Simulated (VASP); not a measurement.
Ni5C2, 7 atoms in the cell. The cell holds a slab with vacuum, 7 atoms: a = 2.492 Å, b = 2.492 Å, c = 23.256 Å, α = 90.00°, β = 90.00°, γ = 120.00°. The cell was built by a generator and needn't be a form met in nature.

```yaml
Program: VASP 6.6.1
Task: single point
Functional: LDA
Potentials_or_basis: VASP PAW LDA potentials, release 64 (Ni, C)
Cutoff: 520 eV
k_mesh: 12 × 12 × 1
Occupations: fermi-dirac, width 0.05 eV
Spin: collinear spin, ferromagnetic start
Starting_moments: "[1.0, 1.0, 1.0, 1.0, 1.0, 0.0, 0.0] μB"
Further_INCAR_settings: ALGO = Fast; EDIFF = 1e-07; NBANDS = 42
```

Potentials or basis: VASP PAW LDA potentials, release 64 (Ni, C).

The run is started by

```console
$ cat potpaw_LDA.64/Ni/POTCAR potpaw_LDA.64/C/POTCAR > POTCAR
$ mpirun -np 1 vasp_std > vasp.out
```

Hardware: 1 thread of AMD EPYC 7R43 64-Core Processor (Zen 3), on a shared host.

How long does it take, and how much memory?

Run time: 21 min on 1 thread of AMD EPYC 7R43 64-Core Processor (Zen 3), on a shared host, peak memory 0.26 GiB. Counts: scf iterations 47, k points 19.
